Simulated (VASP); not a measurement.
A run of VASP 6.6.1:

File INCAR:

```
PREC = Accurate
ENCUT = 520
EDIFF = 1E-6
ISMEAR = 0
SIGMA = 0.1
LREAL = F
LASPH = T
NELM = 80
ALGO = Fast
ISIF = 2
LWAVE = F
LCHARG = F
GGA = PE
NBANDS = 53
```

The input KPOINTS:

```
Automatic mesh
0
Gamma
  3 2 2
```

File POSCAR:

```
CsRb3Sn2As4
1.0
   -0.0713520000      0.1398720000      6.9942150000
    7.0320300000     -3.4938430000      3.3501990000
    7.3318910000      3.9222290000     -3.4938280000
Rb Cs Sn As
3 1 2 4
Direct
    0.3500953838      0.0007405154      0.7061198372
    0.6401182677      0.9874426450      0.3058204788
    0.8150925420      0.3276788702      0.9632983956
    0.1746099867      0.6801583889      0.0355457516
    0.2036920893      0.5240062763      0.4620443734
    0.7855710687      0.4916944323      0.4915385496
    0.3399478987      0.7811841468      0.4455837664
    0.7010760331      0.2063871806      0.6037331067
    0.1663813335      0.4428405436      0.7928540745
    0.7913804461      0.5910697526      0.1969665595
```

Potentials or basis: VASP PAW PBE potentials, release 64 (Rb_sv, Cs_sv, Sn_d, As).

Run with:

```sh
$ cat potpaw_PBE.64/Rb_sv/POTCAR potpaw_PBE.64/Cs_sv/POTCAR potpaw_PBE.64/Sn_d/POTCAR potpaw_PBE.64/As/POTCAR > POTCAR
$ mpirun -np 1 vasp_std > vasp.out
```

Hardware: 1 thread of Intel(R) Xeon(R) Platinum 8488C (Sapphire Rapids) (shared host).

**Question.** Estimate the wall time of this run.

**Answer.** Run time: 10 min on 1 thread of Intel(R) Xeon(R) Platinum 8488C (Sapphire Rapids) (shared host), peak memory 0.63 GiB. Counts: scf iterations 34, k points 8.
